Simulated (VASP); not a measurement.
Input:

```xyz
54
Lattice="0.0000 8.9883 8.9883 8.9883 0.0000 8.9883 8.9883 8.9883 0.0000" Properties=species:S:1:pos:R:3 pbc="T T T"
Mg     0.0000     0.0000     0.0000
Mg     2.9961     2.9961     0.0000
Mg     5.9922     5.9922     0.0000
Mg     2.9961     0.0000     2.9961
Mg     5.9922     2.9961     2.9961
Mg     8.9883     5.9922     2.9961
Mg     5.9922     0.0000     5.9922
Mg     8.9883     2.9961     5.9922
Mg    11.9844     5.9922     5.9922
Mg     0.0000     2.9961     2.9961
Mg     2.9961     5.9922     2.9961
Mg     5.9922     8.9883     2.9961
Mg     2.9961     2.9961     5.9922
Mg     5.9922     5.9922     5.9922
Mg     5.9922     2.9961     8.9883
Mg     8.9883     5.9922     8.9883
Mg    11.9844     8.9883     8.9883
Mg     0.0000     5.9922     5.9922
Mg     2.9961     8.9883     5.9922
Mg     5.9922    11.9844     5.9922
Mg     2.9961     5.9922     8.9883
Mg     5.9922     8.9883     8.9883
Mg     8.9883    11.9844     8.9883
Mg     5.9922     5.9922    11.9844
Mg     8.9883     8.9883    11.9844
Mg    11.9844    11.9844    11.9844
Se     1.4980     1.4980     1.4980
Se     4.4942     4.4942     1.4980
Se     7.4902     7.4902     1.4980
Se     4.4942     1.4980     4.4942
Se     7.4903     4.4942     4.4942
Se    10.5078     7.5222     4.4912
Se     7.4902     1.4980     7.4902
Se    10.4864     4.4942     7.4902
Se    13.4825     7.4902     7.4902
Se     1.4980     4.4942     4.4942
Se     4.4942     7.4903     4.4942
Se     7.5214    10.5127     4.5218
Se     4.4942     4.4942     7.4903
Se     7.4810     7.4874     7.4682
Se     8.9582     8.9508     5.9639
Se    10.4361    10.4564     7.5099
Se     7.4902     4.4942    10.4864
Se    10.4864     7.4903    10.4864
Se    13.4825    10.4864    10.4864
Se     1.4980     7.4902     7.4902
Se     4.4942    10.4864     7.4902
Se     7.4902    13.4825     7.4902
Se     4.4942     7.4902    10.4864
Se     7.4903    10.4864    10.4864
Se    10.4864    13.4825    10.4864
Se     7.4902     7.4902    13.4825
Se    10.4864    10.4864    13.4825
Se    13.4825    13.4825    13.4825
```

These are PBE GGA, VASP's PBE PAW potentials (set 64) (plane waves; VASP) values and carry that method's errors. Run with PREC = Normal, LREAL = Auto, ISYM = 0, EDIFF = 1E-5, 400 eV cut-off, 1×1×1 Γ-centred mesh, Gaussian smearing of 0.050 eV, potentials Mg Se.

The supercell is sampled at Γ alone, which is coarse: total energies, pressure and levels can be off, energies of defects by several tenths of an eV.

### Question
The ions are relaxed. Predict the relaxed structure.

### Answer

```xyz
54
Lattice="0.0000 8.9883 8.9883 8.9883 0.0000 8.9883 8.9883 8.9883 0.0000" Properties=species:S:1:pos:R:3 pbc="T T T"
Mg     8.9853     8.9858    17.9668
Mg     3.0055     3.0054     0.0105
Mg     5.9961     5.9968     0.0027
Mg     3.0491     0.0709     2.9918
Mg     5.9968    11.9833    11.9893
Mg     8.9393    14.9478    11.9558
Mg    14.9783     8.9956     5.9979
Mg     8.9865    11.9719    14.9811
Mg    12.0408     5.9889     6.0676
Mg     0.0736     3.0511     2.9903
Mg    11.9855     5.9995    11.9898
Mg    14.9494     8.9432    11.9551
Mg    11.9680    11.9704     6.0990
Mg     5.9580     5.9575     5.9489
Mg     5.9976     3.0058     9.0003
Mg     9.0628     5.9890     9.0415
Mg    11.9693     9.0938     8.9735
Mg     0.0078     5.9911     5.9965
Mg    11.9742     8.9884    14.9807
Mg     5.9881    12.0410     6.0648
Mg     3.0042     5.9976     9.0008
Mg     5.9886     9.0614     9.0414
Mg     9.0904    11.9733     8.9731
Mg     6.0166     6.0149    12.0033
Mg     8.9958     8.9962    11.9830
Mg    11.9966    11.9975    11.9884
Se     1.5001     1.4993     1.4976
Se     4.4976     4.4985     1.5052
Se     7.4926     7.4934     1.4872
Se     4.5017     1.5307     4.5216
Se     7.4926     4.4790     4.5017
Se    10.5693     7.3811     4.3906
Se     7.4923     1.5043     7.4994
Se    10.4897     4.4926     7.4936
Se    13.4933     7.5202     7.5250
Se     1.5328     4.5041     4.5205
Se     4.4814     7.4950     4.5004
Se     7.3833    10.5728     4.3887
Se     4.5178     4.5184     7.5203
Se     7.3857     7.3843     7.5707
Se     8.4800     8.4791     5.4823
Se    10.5089    10.5117     7.5167
Se     7.5042     4.5151    10.5030
Se    10.5189     7.5201    10.4960
Se    13.5075    10.5103    10.5111
Se     1.5045     7.4947     7.4977
Se     4.4955    10.4906     7.4932
Se     7.5175    13.4958     7.5223
Se     4.5151     7.5037    10.5038
Se     7.5193    10.5185    10.4951
Se    10.5084    13.5079    10.5129
Se     7.5056     7.5063    13.4962
Se    10.4941    10.4937    13.4846
Se    13.5049    13.5052    13.4954
```

### Question
How much energy does the relaxation gain?

### Answer
The energy (σ→0) changes by -36.7 meV/atom, in 22 ionic steps.

The cell is a supercell with a defect, built from a database entry that may be metastable or hypothetical: Se_Mg. The run is not spin-polarised, so no state with unpaired spins was tried.
